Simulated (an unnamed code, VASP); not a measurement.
**MoSeS: VASP beside the unnamed code**

```xyz
3
Lattice="3.1742 0.0000 0.0000 -1.5871 2.7490 0.0000 0.0000 0.0000 32.0000" Properties=species:S:1:pos:R:3 pbc="T T T"
Mo    0.0000    0.0000   16.0794
S     0.0000    1.8326   17.6400
Se    1.5871    0.9163   14.2806
```

The cell was built by a generator and needn't be a form met in nature.

Alike in both runs: functional PBE; dispersion D3(BJ); k mesh 15 × 15 × 1; occupations gaussian, width 0.1 eV; no spin polarisation.

The unnamed code relaxed the structure, and its values are those at the end. VASP's run is a single point on that final structure, the one shown.

```csv
,VASP,unnamed code
version,VASP 6.6.1,unnamed code
potentials or method,"VASP PAW PBE potentials, release 64 (Mo_sv, S, Se)","scalar-relativistic, plane waves, PAW"
plane-wave cutoff (eV),520,420
valence electrons in the cell,26,36
```

The unnamed code gave:

| Property | Result |
| --- | --- |
| gap on the k mesh at the Fermi level (eV) | none |
| rms of the force components (eV/Å) | 0.000 |
| work function, face that differs most (eV) | 5.12 |

Task: Estimate VASP's values.

Result: gap on the k mesh at the Fermi level (eV): none; rms of the force components (eV/Å): 0.017; work function, face that differs most (eV): 5.09.

A gap of «none» marks a metal or a gap that the smearing closes. The two sets of potentials don't hold the same shells in valence.
